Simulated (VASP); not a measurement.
Output of a VASP run:

**OSZICAR**
```
       N       E                     dE             d eps       ncg     rms          rms(c)
DAV:   1     0.285870903150E+03    0.28587E+03   -0.17492E+04  3528   0.121E+03
DAV:   2    -0.133428732248E+02   -0.29921E+03   -0.28796E+03  3180   0.360E+02
DAV:   3    -0.304841795528E+02   -0.17141E+02   -0.16676E+02  3676   0.918E+01
DAV:   4    -0.308732567602E+02   -0.38908E+00   -0.38755E+00  3422   0.129E+01
DAV:   5    -0.308782956767E+02   -0.50389E-02   -0.50375E-02  3546   0.175E+00    0.163E+01
DAV:   6    -0.320400816499E+02   -0.11618E+01   -0.38655E+01  3294   0.617E+01    0.235E+01
DAV:   7    -0.279024713652E+02    0.41376E+01   -0.16275E+01  3234   0.439E+01    0.584E+00
DAV:   8    -0.280652911253E+02   -0.16282E+00   -0.11090E+00  3302   0.582E+00    0.322E+00
DAV:   9    -0.280600830546E+02    0.52081E-02   -0.23903E-01  3356   0.412E+00    0.164E+00
DAV:  10    -0.280660969297E+02   -0.60139E-02   -0.35159E-02  3278   0.117E+00    0.102E+00
DAV:  11    -0.280700541127E+02   -0.39572E-02   -0.13654E-02  3456   0.102E+00    0.287E-01
DAV:  12    -0.280703660493E+02   -0.31194E-03   -0.17169E-03  3496   0.296E-01    0.762E-02
DAV:  13    -0.280703800567E+02   -0.14007E-04   -0.16656E-04  3456   0.876E-02    0.371E-02
DAV:  14    -0.280703944662E+02   -0.14410E-04   -0.46239E-05  3422   0.549E-02    0.125E-02
DAV:  15    -0.280703946331E+02   -0.16687E-06   -0.29482E-06  2978   0.108E-02
   1 F= -.28070395E+02 E0= -.28070380E+02  d E =-.437557E-04  mag=     6.8384
```

**OUTCAR**
```
------------------------ aborting loop because EDIFF is reached ----------------------------------------
  FORCE on cell =-STRESS in cart. coord.  units (eV):
  Direction    XX          YY          ZZ          XY          YZ          ZX
  --------------------------------------------------------------------------------------
  Total       -2.7017810     -2.7017797     -3.6471163      0.0000000     -0.0000000      0.0000000
  in kB      -59.7130084    -59.7129796    -80.6061950      0.0000000     -0.0000000      0.0000000
  external PRESSURE =     -66.6773943 kB  Pullay stress =       0.0000000 kB
  volume of cell :       72.49
      direct lattice vectors                 reciprocal lattice vectors
     1.897200000 -3.286046000  0.000000000     0.263546279 -0.152158552  0.000000000
     1.897200000  3.286046000  0.000000000     0.263546279  0.152158552  0.000000000
     0.000000000  0.000000000  5.814000000     0.000000000  0.000000000  0.171998624
 POSITION                                       TOTAL-FORCE (eV/Angst)
 -----------------------------------------------------------------------------------
      0.00000      0.00000      2.90700        -0.000000     -0.000000      0.000000
      0.00000      0.00000      0.00000        -0.000000     -0.000000      0.000000
      1.89720      1.09535      1.45350        -0.000000      0.000000      0.000000
      1.89720     -1.09535      4.36050         0.000000     -0.000000     -0.000000
 -----------------------------------------------------------------------------------
    total drift:                                0.000000      0.000000      0.000000
  FREE ENERGIE OF THE ION-ELECTRON SYSTEM (eV)
  ---------------------------------------------------
  free  energy   TOTEN  =       -28.0703946331 eV

  energy  without entropy=      -28.0703508774  energy(sigma->0) =      -28.07038005

 total charge

# of ion       s       p       d       tot
------------------------------------------
    1        0.269   6.217   5.002  11.488
    2        0.269   6.217   5.002  11.488
    3        1.235   1.482   0.039   2.756
    4        1.235   1.482   0.039   2.756
--------------------------------------------------
tot          3.007  15.397  10.084  28.488

 magnetization (x)

# of ion       s       p       d       tot
------------------------------------------
    1        0.039   0.027   3.394   3.460
    2        0.039   0.027   3.394   3.460
    3        0.016  -0.152   0.008  -0.128
    4        0.016  -0.152   0.008  -0.128
--------------------------------------------------
tot          0.111  -0.251   6.804   6.664
```
(Selected blocks of OUTCAR.)

### POSCAR
```
MnAs
1
    1.8972000000    -3.2860460000     0.0000000000
    1.8972000000     3.2860460000     0.0000000000
    0.0000000000     0.0000000000     5.8140000000
Mn As
2 2
Direct
  0.0000000000   0.0000000000   0.5000000000
  0.0000000000   0.0000000000   0.0000000000
  0.3333330000   0.6666670000   0.2500000000
  0.6666670000   0.3333330000   0.7500000000
```

Reconstruct the remaining input files.

One answer among several that fit: the input of the run itself, PBE GGA, plane waves, VASP's PBE PAW potentials (set 64).

INCAR:
```
SYSTEM = MnAs
PREC = Normal
ENCUT = 400
EDIFF = 1E-6
NELM = 100
ALGO = Normal
LREAL = .FALSE.
LASPH = .TRUE.
ISMEAR = 1
SIGMA = 0.1
GGA = PE
LMAXMIX = 4
ISPIN = 2
MAGMOM = 3.6 3.6 0.0 0.0
LORBIT = 10
LWAVE = .FALSE.
LCHARG = .FALSE.
ISIF = 2
```

KPOINTS:
```
Automatic mesh
0
Gamma
8 8 5
0 0 0
```

POTCAR, in this order: Mn_pv As (PBE.64 set). Program: vasp_std.

The moments were started parallel, and other spin orders were not tried in this run.

The compound is MnAs in the NiAs type structure. The cell was not relaxed at this level. The run is one of a series of settings (PREC = Normal against the base run), some of them coarse on purpose.
